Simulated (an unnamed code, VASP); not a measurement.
# GaN in two plane-wave programs

Aim: how closely do two programs agree when they are given the same cell, functional and k mesh? The cell is generated by rule, not measured, and may not be a known phase. The structure shown is the end of the unnamed-code relaxation below.

Calculated with the unnamed code; plane waves, with VASP 6.6.1 beside it; PBEsol.

### 1. The structure

The structure is tetragonal, space group I-4m2 (No. 119). The conventional cell has a = 3.217 Å, b = 3.217 Å, c = 4.441 Å, α = 90.00°, β = 90.00°, γ = 90.00°. Nearest to Ga lie 4 N at 1.95 Å. Nearest to N lie 4 Ga at 1.95 Å. Farther neighbours and most contacts between anions are not listed.

Structure file:

```
Ga N
1.0
     3.21700    0.00000    0.00000
     0.00000    3.21700    0.00000
     0.00000    0.00000    4.44112
Ga N
2 2
Direct
  0.00000 0.00000 0.00000
  0.50000 0.50000 0.50000
  0.50000 0.00000 0.25000
  0.00000 0.50000 0.75000
```

### 2. The unnamed code: relaxation, PBEsol

The unnamed code runs on its default PAW (the set named soft_2) files.

This run makes the geometry at which the two programs are then compared.

input.yaml

```yaml
crystal:
  lattice:
    - [3.217, 0.0, 0.0]
    - [0.0, 3.217, 0.0]
    - [0.0, 0.0, 4.5503324789]
  atoms:
    - { symbol: Ga, position: [0.0, 0.0, 0.0] }
    - { symbol: "N", position: [0.5, 0.0, 0.25] }
    - { symbol: Ga, position: [0.5, 0.5, 0.5] }
    - { symbol: "N", position: [0.0, 0.5, 0.75] }
kpoints:
  mp_grid: { grid: [8, 8, 6] }
scf:
  occupations: { method: fixed }
  max_iter: 120
hamiltonian:
  xc: pbesol
output: {}
relax:
  f_tol: 0.01
  max_steps: 40
  cell: { fix: [a, b, angles] }
```

Run with:

```
$ dft run input.yaml --threads 4 --pin off --max-ram 10240MiB --backend cpu --events-out ev --progress --plain --runs-dir out
```

Numbers of over 12 decimals in the logs are rounded to 6 here.

What it wrote:

```text
Engine: dft, x86_64-unknown-linux-gnu
Pseudopotentials: kind: paw
Pseudopotential: Ga, paw, valence charge 13, recommended cutoff 420 eV (normal), Ga.paw
Pseudopotential: N, paw, valence charge 5, recommended cutoff 420 eV (normal), N.paw
Functional definition: PBEsol
  exchange = pbesol_x
  correlation = pbesol_c
Crystal: 4 atoms, lattice volume = 47.092 Å³
Basis set: ecut = 420 eV, 919 PW (Γ), exchange–correlation on 48×48×64 points (8 copies of the dense FFT grid, shifted against one another)
Bands: 22, of which v1, the nominal top of the filled ones, is band 18 counted from 1 (17 counted from 0)
Symmetry: 16 space group operations
Space group: I-4m2 (ITA 119), of the structure as read, at distance tolerance 3.6e-5 Å
k-points: 60 of 384 (time reversal used)
Non-local potential: Ga, projectors of the file, l = 0: 2, l = 1: 2, l = 2: 3, l = 3: 1
Non-local potential: N, projectors of the file, l = 0: 2, l = 1: 2, l = 2: 1
PAW form: soft (Blöchl's): semilocal exchange-correlation on the pseudo side does not see the compensation charge
PAW frozen core: Ga, regenerated for the run's functional, and the local potential with it (the file was generated under x = pbe(κ = 0.804, μ = 0.219515), c = pbe(β = 0.066725))
PAW frozen core: N, regenerated for the run's functional, and the local potential with it (the file was generated under x = pbe(κ = 0.804, μ = 0.219515), c = pbe(β = 0.066725))
PAW one-centre angular grid: Ga, 590 points (default); XC on 64 Gauss nodes
PAW one-centre angular grid: N, 110 points (default); XC on 64 Gauss nodes
Initial density: superposition of atomic densities (neutral atoms: chi_scale 0, normalization atom), corrected by the library's trained network
Initial wavefunctions: pseudopotential atomic-orbital guess
Functional: x = pbesol(κ = 0.804, μ = 0.123457), c = pbesol(β = 0.046)
SCF iter   1: F=—  HF=-8245.659284 eV  |F-HF|=—  |Δ(HF+E_count)|=         —  Δρ=1.24e-2  dr2=7.19e-2  ethr=1.77e-3  ⟨swp⟩=4.3  Hψ=4572  notcnv=0  defer=82
preconditioner: auto → none  [insulator: Δε(μ)=1.388 eV  Ē_g=16.211 eV  n_scr=14 (ndim 8)  ℏωp=32.5 eV  f_vac=0.002  ε∞_Penn≈5.0]
SCF iter   2: F=—  HF=-8245.643418 eV  |F-HF|=—  |Δ(HF+E_count)|=   1.59e-2  Δρ=5.81e-3  dr2=1.46e-2  ethr=2.00e-4  ⟨swp⟩=2.1  Hψ=2350  notcnv=0  defer=120
SCF iter   3: F=—  HF=-8245.639224 eV  |F-HF|=—  |Δ(HF+E_count)|=   4.19e-3  Δρ=5.88e-4  dr2=1.03e-4  ethr=4.05e-5  ⟨swp⟩=2.0  Hψ=1844  notcnv=0  defer=120
SCF iter   4: F=—  HF=-8245.639227 eV  |F-HF|=—  |Δ(HF+E_count)|=   3.31e-6  Δρ=3.07e-4  dr2=1.99e-5  ethr=2.86e-7  ⟨swp⟩=2.5  Hψ=2337  notcnv=0  defer=45
SCF iter   5: F=—  HF=-8245.639270 eV  |F-HF|=—  |Δ(HF+E_count)|=   4.36e-5  Δρ=3.93e-5  dr2=2.47e-7  ethr=5.53e-8  ⟨swp⟩=2.1  Hψ=2408  notcnv=0
SCF iter   6: F=-8245.639271 eV  HF=-8245.639271 eV  |F-HF|=4.26e-9  |Δ(HF+E_count)|=   3.37e-7  Δρ=3.90e-6  dr2=2.85e-9  ethr=2.78e-10  ⟨swp⟩=4.0  Hψ=4775  notcnv=0
SCF 1 converged in 6 iterations: F = -8245.639271 eV  dr2 = 2.85e-9
  greatest PAW one-centre occupation: 0.995 electrons in one spin orbital (limit 2), on the Ga atom at site 2 (counted from 0), in its partial waves of l = 2
relax step   1: F+E_penalty+E_count = -8245.63927079 eV  Δ(F+E_penalty+E_count) = +0.000e0 eV  max|allowed force component| = 3.643e-17 eV/Å  Δτ_max = 0.0000 Å  P = -5.992 GPa  Ω = 47.092 Å³  fix = [a, b, alpha, beta, gamma]  reactions: a -5.980, b -5.980 GPa  (6 SCF iters, dr2 threshold 1.00e-7 eV, accepted)
[...]
relax step   3: F+E_penalty+E_count = -8245.66358839 eV  Δ(F+E_penalty+E_count) = -3.584e-3 eV  max|allowed force component| = 1.613e-16 eV/Å  Δτ_max = 0.0000 Å  P = -1.879 GPa  Ω = 45.984 Å³  energy of the carried Pulay correction = +3.520e-3 eV  fix = [a, b, alpha, beta, gamma]  reactions: a -2.834, b -2.834 GPa  (5 SCF iters, dr2 threshold 4.00e-7 eV, accepted)
[...]
relax step   4: F+E_penalty+E_count = -8245.66063854 eV  Δ(F+E_penalty+E_count) = +2.950e-3 eV  max|allowed force component| = 1.596e-16 eV/Å  Δτ_max = 0.0000 Å  P = -1.971 GPa  Ω = 45.984 Å³  fix = [a, b, alpha, beta, gamma]  reactions: a -2.895, b -2.895 GPa  stress off target by 1.24e-1 GPa on what of the cell is left free  SCF on the basis re-selected at this cell (its energy is not comparable with the rows above)  (6 SCF iters)
[...]
relax step   5: F+E_penalty+E_count = -8245.66072040 eV  Δ(F+E_penalty+E_count) = -8.187e-5 eV  max|allowed force component| = 1.700e-16 eV/Å  Δτ_max = 0.0000 Å  P = -1.883 GPa  Ω = 45.962 Å³  energy of the carried Pulay correction = +7.327e-5 eV  fix = [a, b, alpha, beta, gamma]  reactions: a -2.826, b -2.826 GPa  (4 SCF iters, dr2 threshold 3.82e-8 eV, accepted)
[...]
relax step   6: F+E_penalty+E_count = -8245.66062424 eV  Δ(F+E_penalty+E_count) = +9.616e-5 eV  max|allowed force component| = 1.544e-16 eV/Å  Δτ_max = 0.0000 Å  P = -1.885 GPa  Ω = 45.962 Å³  fix = [a, b, alpha, beta, gamma]  reactions: a -2.826, b -2.826 GPa  stress off target by 1.86e-3 GPa on what of the cell is left free  SCF on the basis re-selected at this cell (its energy is not comparable with the rows above)  (5 SCF iters)
basis re-selected at this cell: Δ(F+E_penalty+E_count) = +9.616e-5 eV, ΔP = -0.001 GPa vs the last step (what re-selecting the basis moved, of the pressure what is left beyond the Pulay correction that the steps carried, after the strain that the cell walked since its last selection, with what the two solves' SCF thresholds leave and, on support functions, any second-order correction that the steps lacked; it is no m [...]
SCF converged after 5 iterations
Free energy (F): -8245.660624 eV
Harris-Foulkes:  -8245.660624 eV  (|F-HF|=5.46e-12)
Internal energy: -8245.660624 eV  (E = F + TS)
E sigma→0 (E₀):  -8245.660624 eV
Fermi energy:    9.519471 eV
--- Per-component energies (eV) ---
  E_band       = -18.394031
  E_kinetic    = 492.493945
  E_local      = -3905.846061  (includes V_loc(G=0)·N_el)
  E_nonlocal   = 950.798421
  E_hartree    = 1792.778932
  E_xc         = -255.085454
  E_vxc        = -267.334743  (∫ρ·V_xc dr)
  E_paw        = -4151.811711  (= ΣΔE_a)
  E_vpaw       = -874.063548  (= ΣTr[D̂ρ^β])
  E_aug_tail   = 0.000083  (compensation charges beyond the density's cutoff)
  E_ewald      = -3170.770931
  E_core_change = 1.782153  (= ΣΔE_core)
  E_smearing   = -0.000000  (= −TS)
  E_closure    = -0.000000  (closes the sum)
  Σ components = -8245.660624   (vs F -8245.660624, Δ=0.00e0)
--- Forces (eV/Å), atoms counted from 1 ---
  atom   1  Ga    -0.00000000    -0.00000000     0.00000000
  atom   2  N      0.00000000     0.00000000    -0.00000000
  atom   3  Ga    -0.00000000    -0.00000000    -0.00000000
  atom   4  N      0.00000000     0.00000000    -0.00000000
  max |Σ_I F_I| component: 2.22e-16 eV/Å
--- Stress (GPa, compression-positive) ---
       -2.826271       0.000000       0.000000
        0.000000      -2.826271       0.000000
        0.000000       0.000000      -0.001856
  P = ⅓ Tr σ = -1.8848 GPa (-18.848 kbar)
--- Relaxed structure (4 steps of the walk, 4 accepted, 2 SCFs on fresh bases) ---
  F+E_penalty+E_count = -8245.66062424 eV   max|allowed force component| = 1.544e-16 eV/Å   (the final SCF, on the basis selected at the relaxed cell)
  cell:  # Å, volume = 45.9616 Å³
    - [3.217, 0.0, 0]
    - [0.0, 3.217, 0.0]
    - [0, 0.0, 4.441123]
  atoms:
    - { symbol: Ga, position: [0, 0, 0] }
    - { symbol: N, position: [0.500000, 0, 0.25] }
    - { symbol: Ga, position: [0.500000, 0.500000, 0.5] }
    - { symbol: N, position: [0, 0.500000, 0.750000] }
```

It took 13 s on 4 threads of Intel Xeon Platinum 8488C (Sapphire Rapids), shared host; peak memory 0.46 GiB.

### 3. VASP: single point, PBEsol

The same cell, functional and mesh now go to VASP, with its own data sets.

Lines of VASP's logs that name or quote its potential files are left out.

INCAR

```
SYSTEM = GaN
PREC = Accurate
ENCUT = 600
EDIFF = 1E-06
NELM = 120
ISMEAR = 0
SIGMA = 0.01
LREAL = .FALSE.
ALGO = Normal
GGA = PS
NBANDS = 24
LORBIT = 11
LWAVE = .FALSE.
LCHARG = .FALSE.
ISIF = 2
LASPH = .TRUE.
GGA_COMPAT = .FALSE.
EFERMI = MIDGAP
```

POSCAR

```
GaN
1.0
    3.2170000000      0.0000000000      0.0000000000
    0.0000000000      3.2170000000      0.0000000000
    0.0000000000      0.0000000000      4.4411225749
Ga N
2 2
Direct
    0.0000000000      0.0000000000      0.0000000000
    0.5000000000      0.5000000000      0.5000000000
    0.5000000000      0.0000000000      0.2500000000
    0.0000000000      0.5000000000      0.7500000000
```

KPOINTS

```
Automatic mesh
0
Gamma
8 8 6
0 0 0
```

Potentials, in the order of the species: Ga_d and N (PBE family, release 64).

Run with:

```
$ mpirun -np 1 vasp_std
```

What it wrote:

```text
[banner, memory and clock lines left out]
running    1 mpi-ranks, on    1 nodes
 distrk:  each k-point on    1 cores,    1 groups
 distr:  one band on    1 cores,    1 groups

 POSCAR found type information on POSCAR GaN
 POSCAR found :  2 types and       4 ions
|                                                                             |
|               ----> ADVICE to this user running VASP <----                  |
|                                                                             |
|     You enforced a specific xc type in the INCAR file but a different       |
|     [... a line on the potential file left out ...]
|     I HOPE YOU KNOW WHAT YOU ARE DOING!                                     |
|                                                                             |

 LDA part: xc-table for (Slater+PW92), standard interpolation
 POSCAR, INCAR and KPOINTS ok, starting setup
 FFT: planning ... GRIDC
 FFT: planning ... GRID_SOFT
 FFT: planning ... GRID
 WAVECAR not read
 entering main loop
       N       E                     dE             d eps       ncg     rms          rms(c)
DAV:   1     0.269153887283E+03    0.26915E+03   -0.19952E+04  3240   0.299E+03
DAV:   2     0.293107763901E+01   -0.26622E+03   -0.25477E+03  3224   0.524E+02
DAV:   3    -0.287873538278E+02   -0.31718E+02   -0.31429E+02  3376   0.147E+02
DAV:   4    -0.298218011697E+02   -0.10344E+01   -0.10326E+01  3880   0.293E+01
DAV:   5    -0.298372133871E+02   -0.15412E-01   -0.15409E-01  3376   0.313E+00    0.101E+01
DAV:   6    -0.262054096531E+02    0.36318E+01   -0.10814E+01  4992   0.526E+01    0.299E+00
DAV:   7    -0.262830211606E+02   -0.77612E-01   -0.14833E+00  2944   0.974E+00    0.261E+00
DAV:   8    -0.262636071753E+02    0.19414E-01   -0.25947E-01  4888   0.677E+00    0.107E+00
DAV:   9    -0.262380311649E+02    0.25576E-01   -0.99475E-02  4728   0.519E+00    0.314E-01
DAV:  10    -0.262388700696E+02   -0.83890E-03   -0.55729E-03  3480   0.734E-01    0.101E-01
DAV:  11    -0.262386943251E+02    0.17574E-03   -0.11365E-03  4336   0.622E-01    0.278E-02
DAV:  12    -0.262387071791E+02   -0.12854E-04   -0.13394E-04  3184   0.861E-02    0.305E-02
DAV:  13    -0.262387094145E+02   -0.22354E-05   -0.56656E-05  4312   0.849E-02    0.243E-02
DAV:  14    -0.262387064911E+02    0.29234E-05   -0.81597E-06  3328   0.227E-02    0.255E-02
DAV:  15    -0.262387048707E+02    0.16203E-05   -0.23522E-06  2752   0.119E-02    0.159E-02
DAV:  16    -0.262387043892E+02    0.48147E-06   -0.12939E-06  2064   0.841E-03
   1 F= -.26238704E+02 E0= -.26238704E+02  d E =0.000000E+00
```

From OUTCAR (step 3):

```text
ion  position               nearest neighbor table
   1  0.000  0.000  0.000-   3 1.95   4 1.95   4 1.95   3 1.95
   2  0.500  0.500  0.500-   3 1.95   4 1.95   3 1.95   4 1.95
   3  0.500  0.000  0.250-   1 1.95   2 1.95   2 1.95   1 1.95
   4  0.000  0.500  0.750-   1 1.95   2 1.95   1 1.95   2 1.95

  LATTYP: Found a simple tetragonal cell.
 ALAT       =     3.2170000000
 C/A-ratio  =     1.3805168091

 Subroutine GETGRP returns: Found  8 space group operations
 (whereof  8 operations were pure point group operations)

The static configuration has the point symmetry D_2d.

 Found     60 irreducible k-points:

   k-points           NKPTS =     60   k-points in BZ     NKDIM =     60   number of bands    NBANDS=     24

   dimension x,y,z NGX =    28 NGY =   28 NGZ =   36
   dimension x,y,z NGXF=    56 NGYF=   56 NGZF=   72

   ENCUT  =  600.0 eV  44.10 Ry    6.64 a.u.   6.43  6.43  8.87*2*pi/ulx,y,z

   NELECT =      36.0000    total number of electrons

 k-points in reciprocal lattice and weights: Automatic mesh
   0.00000000  0.00000000  0.00000000       0.003
   0.12500000  0.00000000  0.00000000       0.010
   0.25000000  0.00000000  0.00000000       0.010
   0.37500000  0.00000000  0.00000000       0.010
   0.50000000  0.00000000  0.00000000       0.005
   0.12500000  0.12500000  0.00000000       0.010
   0.25000000  0.12500000  0.00000000       0.021
   0.37500000  0.12500000  0.00000000       0.021
   0.50000000  0.12500000  0.00000000       0.010
[...]
0.50000000  0.37500000  0.50000000       0.010
   0.50000000  0.50000000  0.50000000       0.003

 average (electrostatic) potential at core
       1 -63.3874       2 -63.3874       3 -62.2285       4 -62.2285

 E-fermi :   5.9685

 k-point     1 :       0.0000    0.0000    0.0000
  band No.  band energies     occupation
    ...
     14       2.2644      2.00000
     15       2.2644      2.00000
     16       5.0686      2.00000
     17       5.0686      2.00000
     18       5.1765      2.00000
     19       6.7605      0.00000
     20       8.2314      0.00000
     21      11.3832      0.00000
     22      15.2433      0.00000
     23      15.3089      0.00000
    ...

 k-point     2 :       0.1250    0.0000    0.0000
  band No.  band energies     occupation
    ...
     14       1.6477      2.00000
     15       2.4057      2.00000
     16       4.0110      2.00000
     17       4.9078      2.00000
     18       5.0166      2.00000
     19       7.6618      0.00000
     20       8.8082      0.00000
     21      11.8642      0.00000
     22      14.8073      0.00000
     23      15.4386      0.00000
    ...

 k-point     3 :       0.2500    0.0000    0.0000
  band No.  band energies     occupation
    ...
     14       0.8372      2.00000
     15       2.4047      2.00000
     16       2.8002      2.00000
     17       4.1398      2.00000
     18       4.8379      2.00000
     19       8.9446      0.00000
     20       9.8295      0.00000
     21      12.7368      0.00000
     22      14.0673      0.00000
     23      15.3478      0.00000
    ...

  Total       -0.9144542     -0.9144542     -0.0962700      0.0000000      0.0000000     -0.0000000
  in kB      -31.8770160    -31.8770160     -3.3558818      0.0000000      0.0000000     -0.0000000
  external PRESSURE =     -22.3699713 kB  Pullay stress =       0.0000000 kB

  energy-cutoff  :      600.00
  volume of cell :       45.96
      direct lattice vectors                 reciprocal lattice vectors
     3.217000000  0.000000000  0.000000000     0.310848617  0.000000000  0.000000000
     0.000000000  3.217000000  0.000000000     0.000000000  0.310848617  0.000000000
     0.000000000  0.000000000  4.441122575     0.000000000  0.000000000  0.225168295

 POSITION                                       TOTAL-FORCE (eV/Angst)
 -----------------------------------------------------------------------------------
      0.00000      0.00000      0.00000         0.000000      0.000000      0.000000
      1.60850      1.60850      2.22056        -0.000000      0.000000      0.000000
      1.60850      0.00000      1.11028         0.000000     -0.000000     -0.000000
      0.00000      1.60850      3.33084        -0.000000     -0.000000     -0.000000
 -----------------------------------------------------------------------------------
    total drift:                                0.000000      0.000000      0.000000

  FREE ENERGIE OF THE ION-ELECTRON SYSTEM (eV)
  ---------------------------------------------------
  free  energy   TOTEN  =       -26.2387043892 eV

  energy  without entropy=      -26.2387043892  energy(sigma->0) =      -26.23870439

 total charge
# of ion       s       p       d       tot
------------------------------------------
    1        0.791   0.898  10.176  11.865
    2        0.791   0.898  10.176  11.865
    3        1.215   2.491   0.000   3.706
    4        1.215   2.491   0.000   3.706
--------------------------------------------------
tot          4.012   6.778  20.352  31.142

[... 3 further parts left out ...]
```

The run ends at a pressure of -2.24 GPa.

### 4. Differences

Known differences besides the potentials themselves: fixed occupations in the unnamed code, narrow Gaussian smearing in VASP; the cutoff is 420 eV in the unnamed code and 600 eV in VASP; the unnamed code makes its cores anew for this functional, VASP keeps those of its PBE data sets; the unnamed code's pressure holds a Pulay correction, VASP's none. Total energies have different zeros and are not compared.

Compared:

```
              quantity  unnamed  VASP  difference
        pressure (GPa)   -1.88  -2.24       +0.35
gap on the k mesh (eV)   1.566  1.584      -0.018
```

A gap on the mesh is an upper bound, since the band edges may lie between its points.

### 5. Outcome

```yaml
difference_in_gap_on_the_k_mesh_single_point_pbesol: -0.018 eV
```

In words: The difference in gap on the k mesh is -0.018 eV (single point, PBEsol), within the 0.08 eV picked in this series as the mark of a large difference. Such differences can come from data sets, numerical settings and the points named under the comparisons, not from the functional's error against experiment.

[Lines on the potential files, build, host, timing and source positions are cut from VASP's logs without a mark.]

[Logs are printed without paths, hosts, clocks, repeated set-up lines and the standing remarks that a program may print on its own settings, such as how far it seeks lower states.]

[Hosts, paths, dates, database ids (printed as entryN), source tags and the programs' standing remarks are cut or masked in the printed files.]

[VASP runs that did not converge can be left out without a line of their own.]
